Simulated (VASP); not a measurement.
# CsTlO in VASP: further runs, part 2 of 2

VASP 6.6.1. The steps go on from the part before.

## (3) Single point, PBE

INCAR reads:

```
PREC = Accurate ; ENCUT = 520
EDIFF = 1E-7 ; ISMEAR = -1
SIGMA = 0.2232 ; LREAL = Auto
LASPH = T ; NELM = 100
ALGO = Normal ; ISIF = 2
LWAVE = F ; LCHARG = F
GGA = PE ; NBANDS = 130
ISYM = 0
```

KPOINTS reads:

```
Automatic mesh
0
Gamma
  1 1 1
  0.25 0.25 0.25
```

POSCAR reads:

```
CsTlO
1.0
    9.1238910000     -0.2240280000      0.1711950000
   -0.2240280000      8.8994780000     -0.0165900000
    0.1711950000     -0.0165900000      9.2747940000
Cs Tl O
8 8 8
Direct
    0.4392303040      0.3541826126      0.9485522652
    0.9274578921      0.2658139121      0.5321594958
    0.5243563894      0.3644829317      0.4473368982
    0.2338501138      0.5518853543      0.7688123108
    0.0750914090      0.9145850759      0.4683655176
    0.3112123661      0.0591063951      0.1869668021
    0.6364611946      0.0499522849      0.6534136213
    0.7148291701      0.0506121514      0.2425544412
    0.7255038024      0.6786607051      0.3605092855
    0.5338072857      0.7730790036      0.8828695540
    0.7869736494      0.6261513346      0.7274198108
    0.9849980384      0.8929921591     -0.0547357709
    0.4407392749      0.7339812064      0.1953984518
    0.1362597923      0.5245840007      0.2463390404
    0.7916827909      0.4368201181      0.1008992448
    0.9222015894      0.2075702336      0.9432037293
    0.1625309988      0.3483622068     -0.0482036760
    0.4312205049      0.9711753325      0.9254393148
    0.8253752496     -0.0846700221      0.4406771955
    0.7536642606      0.6958084549      0.9989836873
    0.4585842757      0.7123513889      0.5028809885
    1.0114467510      0.7357955752      0.7413586999
    0.1632577416      0.3517469062      0.4738124181
    0.1939453481      0.7617938877      0.1923300600
```

Potentials or basis: VASP PAW PBE potentials, release 64 (Cs_sv, Tl_d, O).

Started as:

```console
$ cat potpaw_PBE.64/Cs_sv/POTCAR potpaw_PBE.64/Tl_d/POTCAR potpaw_PBE.64/O/POTCAR > POTCAR
$ mpirun -np 1 vasp_std > vasp.out
```

OUTCAR:

```text
PREC = Accurate
   ENCUT = 520
   EDIFF = 1E-7
   ISMEAR = -1
   LREAL = Auto
   LASPH = T
   NELM = 100
   ISIF = 2
   GGA = PE
   ISYM = 0

 ion  position               nearest neighbor table
   1  0.439  0.354  0.949-  17 2.52   4 3.16  15 3.60
   2  0.927  0.266  0.532-  23 2.29
   3  0.524  0.364  0.447-   9 3.35
   4  0.234  0.552  0.769-  17 2.53   1 3.16  10 3.49
   5  0.075  0.915  0.468-  19 2.30
   6  0.311  0.059  0.187-  13 3.18
   7  0.636  0.050  0.653-  10 3.34
   8  0.715  0.051  0.243-  19 2.47   9 3.50  16 3.55
   9  0.726  0.679  0.361-  19 2.38  21 2.76  13 3.13  15 3.28   3 3.35   8 3.50  11 3.51
  10  0.534  0.773  0.883-  18 2.07  20 2.44  13 3.01  11 3.03   7 3.34   4 3.49
  11  0.787  0.626  0.727-  22 2.23  20 2.60  10 3.03   9 3.51  12 3.58  15 3.86
  12  0.985  0.893  0.945-  22 2.36  20 2.71  16 2.89  11 3.58
  13  0.441  0.734  0.195-  24 2.28  21 2.87  10 3.01   9 3.13   6 3.18  14 3.29
  14  0.136  0.525  0.246-  24 2.21  23 2.64  13 3.29  15 3.52
  15  0.792  0.437  0.101-  20 2.54  16 2.79   9 3.28  14 3.52   1 3.60  11 3.86
  16  0.922  0.208  0.943-  17 2.48  15 2.79  12 2.89   8 3.55
  17  0.163  0.348  0.952-  16 2.48   1 2.52   4 2.53
  18  0.431  0.971  0.925-  10 2.07
  19  0.825  0.915  0.441-   5 2.30   9 2.38   8 2.47
  20  0.754  0.696  0.999-  10 2.44  15 2.54  11 2.60  12 2.71
  21  0.459  0.712  0.503-   9 2.76  13 2.87
  22  0.011  0.736  0.741-  11 2.23  12 2.36
  23  0.163  0.352  0.474-   2 2.29  14 2.64
  24  0.194  0.762  0.192-  14 2.21  13 2.28

IMPORTANT INFORMATION: All symmetrisations will be switched off!
NOSYMM: (Re-)initialisation of all symmetry stuff for point group C_1.

----------------------------------------------------------------------------------------

                                     Primitive cell

  volume of cell :     752.3659

  direct lattice vectors                    reciprocal lattice vectors
     9.123891000 -0.224028000  0.171195000     0.109707983  0.002757931 -0.002020067
    -0.224028000  8.899478000 -0.016590000     0.002757931  0.112435847  0.000150210
     0.171195000 -0.016590000  9.274794000    -0.002020067  0.000150210  0.107856662

  length of vectors
[... 129 lines left out ...]
   AEXX    =    0.0000 exact exchange contribution
   IVDW    =     0    specifies the selected vdW correction
   LEPSILON=     F    determine dielectric tensor
   LRPA    =     F    only Hartree local field effects (RPA)
 non-spin polarized calculation
  energy-cutoff  :      520.00
  volume of cell :      752.37
 maximum number of plane-waves:     20251
 NGX is ok and might be reduce to    70
   NGX = 33   NGY = 33   NGZ = 35

 number of electron     224.0000004 magnetization

 Free energy of the ion-electron system (eV)
  ---------------------------------------------------
  ext. energy  EPLUGINS =         0.00000000
  ---------------------------------------------------
  free energy    TOTEN  =       -74.55903300 eV

  energy without entropy =      -73.34600956  energy(sigma->0) =      -73.95252128

 E-fermi :   2.7978     XC(G=0):  -8.3403

 val. band max:        2.4224159122   @ k =   0.2500   0.2500   0.2500
 cond. band min:       3.0409265992   @ k =   0.2500   0.2500   0.2500
 fundamental gap:      0.6185106869
 Fermi energy:         2.7978377699

 k-point     1 :       0.2500    0.2500    0.2500
  band No.  band energies     occupation
      1     -20.3998      2.00000
      2     -19.9984      2.00000
      3     -19.9097      2.00000
      4     -19.7076      2.00000
      5     -19.5449      2.00000
      6     -19.3450      2.00000
[... 116 lines left out ...]
    123       5.1626      0.00005
    124       5.2870      0.00003
 [bands above 124 left out]

------------------------ aborting loop because EDIFF is reached ----------------------------------------

  FORCE on cell =-STRESS in cart. coord.  units (eV):
  Direction    XX          YY          ZZ          XY          YZ          ZX
  --------------------------------------------------------------------------------------
  -------------------------------------------------------------------------------------
  Total       16.9545038     14.3644798      6.4573002     -3.8975626     -6.1164590     -1.3667199
  in kB       36.1049326     30.5894281     13.7509414     -8.2999324    -13.0251138     -2.9104555
  external PRESSURE =      26.8151007 kB  Pullay stress =       0.0000000 kB

 VOLUME and BASIS-vectors are now :
 -----------------------------------------------------------------------------
  energy-cutoff  :      520.00
  volume of cell :      752.37
      direct lattice vectors                 reciprocal lattice vectors
     9.123891000 -0.224028000  0.171195000     0.109707983  0.002757931 -0.002020067
    -0.224028000  8.899478000 -0.016590000     0.002757931  0.112435847  0.000150210
     0.171195000 -0.016590000  9.274794000    -0.002020067  0.000150210  0.107856662

 POSITION                                       TOTAL-FORCE (eV/Angst)
 -----------------------------------------------------------------------------------
      4.09053      3.03790      8.86695         0.916409     -0.915077      0.242657
      8.49358      2.14900      5.09004        -0.216323      0.634636      0.027544
      4.77910      3.11882      4.23268        -1.296944      0.788167      0.372980
      2.14160      4.84635      7.16145        -0.675633      1.381202     -1.878488
      0.56042      8.11474      4.34168         2.800103     -0.683449      0.867427
      2.85823      0.45319      1.78638        -0.787278      0.618216     -0.390332
[... 16 lines left out ...]
      1.49186      3.08593      4.41663         1.662617      0.413053     -0.730960
      1.63180      6.73293      1.80439         0.178941      0.581104     -0.125386
 -----------------------------------------------------------------------------------
    total drift:                                0.003237     -0.002717      0.003088

  FREE ENERGIE OF THE ION-ELECTRON SYSTEM (eV)
  ---------------------------------------------------
  free  energy   TOTEN  =       -74.5590330022 eV

  energy  without entropy=      -73.3460095617  energy(sigma->0) =      -73.95252128
```

Run time: 3.5 min. Hardware: 1 thread of Intel Xeon Platinum 8488C (Sapphire Rapids), shared host; peak memory 0.7 GiB.

What came out:

```
Free energy            : -74.5590 eV
Pressure               : 2.7 GPa
Largest force          : 3.010 eV/Å
Band gap on the k mesh : 0.62 eV
```

Forces on the atoms (eV/Å):
```
Cs   0.916 -0.915  0.243
Cs  -0.216  0.635  0.028
Cs  -1.297  0.788  0.373
Cs  -0.676  1.381 -1.878
Cs   2.800 -0.683  0.867
Cs  -0.787  0.618 -0.390
Cs  -0.839 -0.943  0.242
Cs  -0.268  0.075 -0.834
Tl   0.050  0.686  0.961
Tl  -0.007 -1.049 -0.314
Tl   0.448 -0.507  0.053
Tl   0.152 -2.133 -0.287
Tl  -0.111 -0.802  1.127
Tl  -0.817 -1.148  0.217
Tl  -0.249  2.228  0.542
Tl   1.876  0.879 -0.998
O   -1.693 -1.476  0.942
O    0.169  1.518  0.439
O   -2.454 -0.436 -0.173
O    0.780 -0.402  0.180
O    0.912 -0.233 -1.096
O   -0.533  0.927  0.614
O    1.663  0.413 -0.731
O    0.179  0.581 -0.125
```

Stress tensor (GPa, compression positive):
```
 3.61 -0.83 -0.29
-0.83  3.06 -1.30
-0.29 -1.30  1.38
```

Caveat: the k points lie up to 0.71 Å⁻¹ apart; spin-orbit coupling is left out, which moves the levels of the heavy elements.

## (4) Single point, PBE

INCAR reads:

```
PREC     = Accurate       # precision mode
ENCUT    = 520            # plane-wave cutoff, eV
EDIFF    = 1E-6           # SCF threshold, eV
ISMEAR   = -1             # smearing method
SIGMA    = 0.2232         # smearing width, eV
LREAL    = Auto         
LASPH    = True           # aspherical terms in the spheres
NELM     = 60             # most SCF steps
ALGO     = Normal         # electronic algorithm
ISIF     = 2              # what is computed and relaxed
LWAVE    = False          # write WAVECAR
LCHARG   = False          # write CHGCAR
GGA      = PE             # functional
NBANDS   = 130            # bands
ISYM     = 0
```

KPOINTS is that of step 3.

POSCAR reads:

```
CsTlO
1.0
    9.1238910000     -0.2240280000      0.1711950000
   -0.2240280000      8.8994780000     -0.0165900000
    0.1711950000     -0.0165900000      9.2747940000
Cs Tl O
8 8 8
Direct
    0.4631224027      0.4095700379      0.9636019438
    0.8950272659      0.2747968191      0.5681180290
    0.4774273870      0.3991971986      0.4927416717
    0.2317810171      0.6148677859      0.7378478601
    0.1333335028      0.9343190701      0.4990699874
    0.2683204011      0.1051909325      0.1041655487
    0.5821284410     -0.0113144971      0.6507420881
    0.6740036291      0.0632991432      0.2278871187
    0.7354246564      0.6806898359      0.3817061188
    0.5775300807      0.7941378251      0.9223143376
    0.7680624327      0.6138654771      0.7374814557
    0.9811837390      0.8737735246     -0.1393834566
    0.4184551333      0.7407149947      0.2333413589
    0.1407137862      0.4604590220      0.2297232174
    0.8159490211      0.4493645831      0.0690050438
    0.9524404745      0.1821747810      0.9038650597
    0.0631662485      0.2918587889      0.0468271523
    0.5424787085      1.1781735415      0.9519042964
    0.8711391183     -0.0041131992      0.4513634589
    0.8224789061      0.7297873614      0.9509501662
    0.4777238283      0.7861616287      0.4674264992
    0.9508933582      0.7363378886      0.6628753865
    0.2534854759      0.2829048109      0.6892885109
    0.2048496376      0.8050637023      0.2356029442
```

Started as:

```console
$ cat potpaw_PBE.64/Cs_sv/POTCAR potpaw_PBE.64/Tl_d/POTCAR potpaw_PBE.64/O/POTCAR > POTCAR
$ mpirun -np 1 vasp_std > vasp.out
```

It took 3.4 min on 1 thread of Intel Xeon Platinum 8488C (Sapphire Rapids), shared host; peak memory 0.7 GiB.

It converged, with:

```yaml
Free_energy: -74.8061 eV
Pressure: 4.2 GPa
Largest_force: 4.481 eV/Å
Band_gap_on_the_k_mesh: 0.60 eV
```

Forces on the atoms (eV/Å):
```
Cs  -0.761  1.368 -0.603
Cs   0.570  0.049 -0.675
Cs  -0.610 -0.282  0.389
Cs  -0.089 -0.383 -0.233
Cs   0.696  0.176 -0.101
Cs   0.311 -1.257  0.192
Cs   0.019  1.140 -0.825
Cs   0.396 -0.011 -0.019
Tl   0.254  1.114  0.297
Tl  -0.718  0.018  1.671
Tl  -1.375 -2.066 -0.645
Tl   2.322  1.313 -0.069
Tl   0.645 -0.505  0.157
Tl  -0.225  0.627  0.405
Tl   0.206  0.511  0.237
Tl  -2.134 -1.181 -3.133
O    1.747  2.774  3.055
O    1.041 -2.072  0.307
O   -1.482  0.323 -0.418
O   -1.709 -1.434  1.827
O    0.343 -0.732 -0.327
O    1.311  0.084 -0.648
O   -0.076  0.610 -0.435
O   -0.680 -0.180 -0.406
```

Stress tensor (GPa, compression positive):
```
 4.14  0.08  0.52
 0.08  4.31 -0.13
 0.52 -0.13  4.20
```

Levels at points of the mesh, in eV from the valence-band top:
```tsv
k point	band 110	band 111	band 112	band 113	band 114	band 115
(0.25, 0.25, 0.25)	-0.14	-0.06	0.00	0.60	1.00	1.31
```

Caveat: the k points lie up to 0.71 Å⁻¹ apart; spin-orbit coupling is left out, which moves the levels of the heavy elements.
